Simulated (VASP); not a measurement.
Calculation: PBE GGA, VASP's PBE PAW potentials (set 64) (plane waves; VASP 6.6.1).

VASP input:

File KPOINTS:
```
Automatic
0
Gamma
 12 12 12
0 0 0
```

POSCAR:
```
HfO2
1.0
  0.0000000000   2.5313880174   2.5313880174
  2.5313880174   0.0000000000   2.5313880174
  2.5313880174   2.5313880174   0.0000000000
Hf O
1 2
direct
  0.0000000000   0.0000000000   0.0000000000
  0.2500000000   0.2500000000   0.2500000000
  0.7500000000   0.7500000000   0.7500000000
```

### INCAR
```
# general
SYSTEM =HfO2
PREC   =Normal
ENCUT  =400
LREAL  =.FALSE.
LASPH  =.TRUE.

# electronic loop
EDIFF  =1E-5
NELM   =100
NELMIN =4
ALGO   =Fast
LMAXMIX=6

# smearing
ISMEAR =0
SIGMA  =0.05

# functional
GGA    =PE

# ions
IBRION =2
NSW    =20
ISIF   =2
EDIFFG =-0.03

# output
LWAVE  =.FALSE.
LCHARG =.FALSE.
```

POTCAR, in this order: Hf O (PBE.64 set). Program: vasp_std.

At this cut-off the stress carries a Pulay error, which pulls relaxed volumes low. Unless said otherwise, spin-orbit coupling is left out, though it shifts the bands of the heavy elements here.

**Question.** Predict the energy per atom (σ→0), band gap (on the k-mesh).

**Answer.** 
```yaml
energy per atom (σ→0): -976.6 kJ/mol of atoms
band gap (on the k-mesh): 3.78 eV
```

### OSZICAR
```
...
RMM:   8    -0.303585428823E+02    0.59421E-01   -0.36684E-01  1734   0.488E+00    0.889E-01
RMM:   9    -0.303641878643E+02   -0.56450E-02   -0.10829E-01  1800   0.188E+00    0.673E-01
RMM:  10    -0.303646926313E+02   -0.50477E-03   -0.11819E-02  1752   0.720E-01    0.137E-01
RMM:  11    -0.303646508828E+02    0.41748E-04   -0.39193E-03  1732   0.461E-01    0.715E-02
RMM:  12    -0.303646591115E+02   -0.82287E-05   -0.12477E-03  1750   0.221E-01    0.631E-02
RMM:  13    -0.303646467418E+02    0.12370E-04   -0.15972E-04  1627   0.785E-02    0.128E-02
RMM:  14    -0.303646478202E+02   -0.10784E-05   -0.40463E-05  1351   0.408E-02
   1 F= -.30364648E+02 E0= -.30364648E+02  d E =-.303646E+02
```

The compound is HfO2 in the fluorite structure, the high-temperature cubic form, which is unstable at 0 K; the monoclinic form is the stable one. It was relaxed first.
